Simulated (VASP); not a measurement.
# SiHClO: screened Coulomb integrals of an active space by constrained RPA: how much room the molecule needs

SiHClO, molecule in box, 4 atoms in the cell. PBE, constrained RPA for the effective Coulomb interaction; PAW potentials O_GW, Si_GW, Cl_GW, H_GW (PBE set).

| Room added around the molecule (Å) | Empty bands asked for | Screened Coulomb integral, mean over all pairs of target states (eV) | Bare Coulomb integral, mean over all pairs (eV) | Screened exchange between different states, mean (eV) | Bare exchange between different states, mean (eV) |
|---|---|---|---|---|---|
| 5 | 99 | 6.85 | 9.27 | 0.72 | 1.15 |
| 7 | 212 | ? | ? | ? | ? |
| 9 | 391 | 7.20 | 8.91 | 0.73 | 1.20 |
| 11 | 648 | 7.21 | 8.86 | 0.73 | 1.21 |

What would be expected in the open row?

Answer: Screened Coulomb integral, mean over all pairs of target states (eV): 7.13, Bare Coulomb integral, mean over all pairs (eV): 9.02, Screened exchange between different states, mean (eV): 0.73, Bare exchange between different states, mean (eV): 1.19.

## Input of the first row

INCAR.step1:
```
SYSTEM = SiHClO
ALGO     = Normal         ! electronic algorithm
EDIFF    = 1E-7           ! SCF threshold, eV
ENCUT    = 420            ! plane-wave cutoff, eV
GGA      = PE             ! functional
ISMEAR   = -1             ! smearing method
LASPH    = .True.         ! aspherical terms in the spheres
LCHARG   = .False.        ! write CHGCAR
LWAVE    = .True.         ! write WAVECAR
NELM     = 150            ! most SCF steps
PREC     = Accurate       ! precision mode
SIGMA    = 0.02           ! smearing width, eV
```

INCAR.step2, as INCAR.step1 but for:
```
- NELM = 150
+ LOPTICS = .True.
+ NBANDS = 108
+ NELM = 40
+ NELMIN = 12
```

INCAR.step3:
```
SYSTEM = SiHClO
ALGO     = CRPA           ! electronic algorithm
ENCUT    = 420            ! plane-wave cutoff, eV
ENCUTGW  = 80             ! cutoff of the response function
GGA      = PE             ! functional
ISMEAR   = -1             ! smearing method
LASPH    = .True.         ! aspherical terms in the spheres
LCHARG   = .False.        ! write CHGCAR
LOCALIZED_BASIS= BLOCH        
LWAVE    = .False.        ! write WAVECAR
NBANDS   = 112            ! bands
NCRPA_BANDS= 9 10         
NTARGET_STATES= 9 10         
PREC     = Accurate       ! precision mode
PRECFOCK = Fast         
SIGMA    = 0.02           ! smearing width, eV
```

KPOINTS:
```
k-points
0
Gamma
  1 1 1
```

POSCAR:
```
SiHClO
1.0
    7.5700000000      0.0000000000      0.0000000000
    0.0000000000      6.7700000000      0.0000000000
    0.0000000000      0.0000000000      6.4300000000
O Si Cl H
1 1 1 1
Direct
    0.3299801900      0.5524150600      0.4623328200
    0.3930713400      0.3692688300      0.6109642400
    0.6700198100      0.3823707600      0.5758786800
    0.4159775500      0.6307311700      0.3890357600
```

Commands (each step's output is kept before the next begins):
```
cat potpaw_PBE.64/O_GW/POTCAR potpaw_PBE.64/Si_GW/POTCAR potpaw_PBE.64/Cl_GW/POTCAR potpaw_PBE.64/H_GW/POTCAR > POTCAR
cp INCAR.step1 INCAR
mpirun -np 8 vasp_std > vasp.out
cp INCAR.step2 INCAR
mpirun -np 8 vasp_std > vasp.out
cp INCAR.step3 INCAR
mpirun -np 8 vasp_std > vasp.out
```

VASP 6.6.1 took 24 s on 8 cores (Intel Xeon Platinum 8488C (Sapphire Rapids)), a shared host.
